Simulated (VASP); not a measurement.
**BeBr2: single point with PBE**

BeBr2, a slab with vacuum:

```
Br Be
1.0
    -5.86955    0.00000    0.00000
    -2.78820    5.70710    0.00000
     0.00000    0.00000  -16.37837
Br Be
4 2
Direct
  0.79885 0.07214 0.91643
  0.34245 0.72980 0.98066
  0.05612 0.50593 0.83301
  0.29886 0.84355 0.76852
  0.11123 0.81228 0.87174
  0.24256 0.55652 0.73859
```

The cell was built by a generator and needn't be a form met in nature.

```yaml
Program: VASP 6.6.1
Task: single point
Functional: PBE
Potentials_or_basis: VASP PAW PBE potentials, release 64 (Br, Be)
Cutoff: 520 eV
k_mesh: 3 × 3 × 1
Occupations: methfessel-paxton, width 0.15 eV
Spin: no spin polarisation
Dipole_correction: no
Further_INCAR_settings: ALGO = Normal; EDIFF = 1e-07; NBANDS = 25
```

The largest force is 2.328 eV/Å and the band gap on the k mesh is 0.10 eV, direct.

Forces on the atoms (eV/Å):
```
Br   1.046  1.241  0.368
Br  -0.273 -0.426  0.376
Br   0.863 -1.152  0.430
Br  -1.286  0.228  1.927
Be  -0.269 -0.298 -2.232
Be  -0.081  0.408 -0.869
```

Levels at points of the mesh, in eV from the valence-band top:
```tsv
k point	band 12	band 13	band 14	band 15	band 16	band 17	band 18	band 19	band 20	band 21
(0.00, 0.00, 0.00)	-1.88	-1.46	-1.13	-0.65	0.00	0.10	2.37	3.72	4.38	4.95
```

Run time: 2.9 min on 1 thread of Intel(R) Xeon(R) Platinum 8488C (Sapphire Rapids), with other jobs on the host, peak memory 0.57 GiB.

As with any semilocal functional, this PBE gap is likely too small.
